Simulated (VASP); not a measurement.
# HfScB2 (R-3m) in VASP: notebook, part 2 of 2

VASP 6.6.1. Earlier steps stand in the parts before.

## (3) Relaxation of cell and atoms, PBE

This run uses another cell than the first one, of 11.37 Å³/atom, 0.779 times its volume.

Input file INCAR:

```
SYSTEM = HfScB2
PREC = Accurate ; ENCUT = 600
EDIFF = 1E-6 ; ISMEAR = -1
SIGMA = 0.05 ; LREAL = .False.
LASPH = .True. ; NELM = 100
ALGO = Normal ; ISIF = 3
LWAVE = .False. ; LCHARG = .False.
GGA = PE ; IBRION = 2
NSW = 90 ; EDIFFG = -0.015
```

Input file KPOINTS:

```
Automatic mesh
0
Gamma
  10 10 10
  0 0 0
```

Input file POSCAR:

```
HfScB2
1.0
    1.5910000000      0.9185642780      5.1876666670
   -1.5910000000      0.9185642780      5.1876666670
    0.0000000000     -1.8371285570      5.1876666670
Hf Sc B
1 1 2
Direct
    0.0000000000      0.0000000000      0.0000000000
    0.5000000000      0.5000000000      0.5000000000
    0.7584000000      0.7584000000      0.7584000000
    0.2416000000      0.2416000000      0.2416000000
```

Potentials or basis: VASP PAW PBE potentials, release 64 (Hf_pv, Sc_sv, B).

On the command line:

```console
$ cat potpaw_PBE.64/Hf_pv/POTCAR potpaw_PBE.64/Sc_sv/POTCAR potpaw_PBE.64/B/POTCAR > POTCAR
$ mpirun -np 1 vasp_std > vasp.out
```

OUTCAR:

```text
SYSTEM = HfScB2
   PREC = Accurate
   ENCUT = 600
   EDIFF = 1E-6
   ISMEAR = -1
   LREAL = .False.
   LASPH = .True.
   NELM = 100
   ISIF = 3
   GGA = PE
   IBRION = 2
   NSW = 90
   EDIFFG = -0.015

 ion  position               nearest neighbor table
   1  0.000  0.000  0.000-   3 2.33   3 2.33   4 2.33   4 2.33   3 2.33   4 2.33   2 3.18   2 3.18
                             2 3.18   2 3.18   2 3.18   2 3.18
   2  0.500  0.500  0.500-   4 2.18   4 2.18   3 2.18   3 2.18   4 2.18   3 2.18   1 3.18   1 3.18
                             1 3.18   1 3.18   1 3.18   1 3.18
   3  0.758  0.758  0.758-   2 2.18   2 2.18   2 2.18   1 2.33   1 2.33   1 2.33
   4  0.242  0.242  0.242-   2 2.18   2 2.18   2 2.18   1 2.33   1 2.33   1 2.33

  LATTYP: Found a trigonal (rhomboedric) cell.
 ALAT       =     5.5033559562
 COS(alpha) =     0.8328466260

  Lattice vectors:

 A1 = (   1.5910000000,   0.9185642780,   5.1876666670)
 A2 = (  -1.5910000000,   0.9185642780,   5.1876666670)
 A3 = (   0.0000000000,  -1.8371285570,   5.1876666670)

Analysis of symmetry for initial positions (statically):
=====================================================================
 Subroutine PRICEL returns:
 Original cell was already a primitive cell.

 Routine SETGRP: Setting up the symmetry group for a
 trigonal (rhombohedral) supercell.
[... 283 lines left out ...]

[... ionic steps 4 to 8 ...]

--------------------------------------- Ionic step        9  -------------------------------------------

 number of electron      27.0000000 magnetization

------------------------ aborting loop because EDIFF is reached ----------------------------------------
[... 71 lines left out ...]
--------------------------------------- Ionic step       11  -------------------------------------------

 number of electron      27.0000000 magnetization

 Free energy of the ion-electron system (eV)
  ---------------------------------------------------
  ext. energy  EPLUGINS =         0.00000000
  ---------------------------------------------------
  free energy    TOTEN  =       -30.03230054 eV

  energy without entropy =      -30.00628035  energy(sigma->0) =      -30.01929044

 E-fermi :   3.9698     XC(G=0): -11.1407

 val. band max:        3.9525292832   @ k =   0.4000   0.3000   0.2000
 cond. band min:       3.9698075359   @ k =  -0.2000   0.5000   0.1000
 fundamental gap:      0.0172782527
 Fermi energy:         3.9698034697

 k-point     1 :       0.0000    0.0000    0.0000
  band No.  band energies     occupation
      1     -44.4157      2.00000
      2     -25.2505      2.00000
      3     -25.0803      2.00000
      4     -25.0803      2.00000
      5     -23.0492      2.00000
      6     -22.9780      2.00000
[... 457 lines left out ...]
      4     -25.1475      2.00000
      5     -23.1120      2.00000
      6     -23.0342      2.00000
[... 9 lines left out ...]
     16       6.6720      0.00000
     17       7.5248      0.00000

 [... further k-points ...]

------------------------ aborting loop because EDIFF is reached ----------------------------------------

  FORCE on cell =-STRESS in cart. coord.  units (eV):
  Direction    XX          YY          ZZ          XY          YZ          ZX
  --------------------------------------------------------------------------------------
  -------------------------------------------------------------------------------------
  Total       -0.0388549     -0.0388549      0.0549857      0.0000000     -0.0000000      0.0000000
  in kB       -1.0639644     -1.0639644      1.5056736      0.0000000     -0.0000000      0.0000000
  external PRESSURE =      -0.2074184 kB  Pullay stress =       0.0000000 kB
[... 19 lines left out ...]
  FREE ENERGIE OF THE ION-ELECTRON SYSTEM (eV)
  ---------------------------------------------------
  free  energy   TOTEN  =       -30.0323005409 eV

  energy  without entropy=      -30.0062803458  energy(sigma->0) =      -30.01929044

 reached required accuracy - stopping structural energy minimisation
```

OSZICAR:

```text
N       E                     dE             d eps       ncg     rms          rms(c)
DAV:   1     0.268242806599E+03    0.26824E+03   -0.15091E+04  3968   0.181E+03
DAV:   2    -0.128878061822E+02   -0.28113E+03   -0.27854E+03  4290   0.521E+02
DAV:   3    -0.308235171303E+02   -0.17936E+02   -0.17339E+02  6337   0.118E+02
[... 119 lines left out ...]
DAV:   4    -0.300324267019E+02    0.14503E-02   -0.43750E-03  6100   0.836E-01    0.237E-01
DAV:   5    -0.300323336150E+02    0.93087E-04   -0.33991E-04  5758   0.144E-01    0.244E-01
DAV:   6    -0.300322985127E+02    0.35102E-04   -0.16826E-04  5649   0.112E-01    0.249E-02
DAV:   7    -0.300323004062E+02   -0.18935E-05   -0.16279E-05  5840   0.442E-02    0.156E-02
DAV:   8    -0.300323005409E+02   -0.13471E-06   -0.17612E-06  2756   0.111E-02
  11 F= -.30032301E+02 E0= -.30019290E+02  d E =-.549241E-02
```

Run time: 19 min. Hardware: 1 thread of Intel Xeon 6975P-C (Granite Rapids), shared host; peak memory 0.47 GiB.

What came out:

| Quantity | Value |
| --- | --- |
| Free energy | -30.0323 eV |
| Relaxed volume | 14.63 Å³/atom |
| Relaxed cell | a = 5.868 Å, b = 5.868 Å, c = 5.868 Å, α = 34.72°, β = 34.72°, γ = 34.72° |
| Space group after relaxing (to 0.05 Å) | R-3m (No. 166) |
| Energy gained by relaxing | 529.7 meV/atom |
| Ionic steps | 11 |
| Pressure after relaxing | 0.0 GPa |
| Largest force after relaxing | 0.010 eV/Å |

Forces in eV/Å, atoms in the order of the input:
```
Hf   0.000  0.000  0.000
Sc   0.000  0.000  0.000
B    0.000  0.000 -0.010
B    0.000  0.000  0.010
```

Step by step:
| step | energy change (eV) | largest force (eV/Å) | pressure (GPa) | volume (Å³) |
| --- | --- | --- | --- | --- |
| 1 | 0.0000 | 1.8137 | 51.28 | 45.49 |
| 2 | -0.6475 | 1.2128 | -20.81 | 73.90 |
| 3 | -1.8030 | 1.4654 | -2.57 | 58.95 |
| 4 | -1.8046 | 1.4737 | -1.67 | 58.54 |
| 5 | -1.8043 | 1.4792 | -1.03 | 58.25 |
| 6 | -1.9714 | 1.0250 | -0.25 | 58.05 |
| 7 | -2.0746 | 0.5618 | 3.48 | 57.43 |
| 8 | -2.1127 | 0.0851 | 1.86 | 57.66 |
| 9 | -2.1132 | 0.0242 | 2.01 | 57.64 |
| 10 | -2.1116 | 0.0036 | -2.20 | 59.52 |
| 11 | -2.1187 | 0.0103 | -0.02 | 58.51 |

Final structure:
```
Hf Sc B
1.0
     1.75102    1.01095    5.50881
    -1.75102    1.01095    5.50881
     0.00000   -2.02190    5.50881
Hf Sc B
1 1 2
Direct
  0.00000 0.00000 0.00000
  0.50000 0.50000 0.50000
  0.74317 0.74317 0.74317
  0.25683 0.25683 0.25683
```

Caveat: the volume moved by over 15 % at a fixed basis, so the end points are rough; spin-orbit coupling is left out, which moves the levels of the heavy elements.
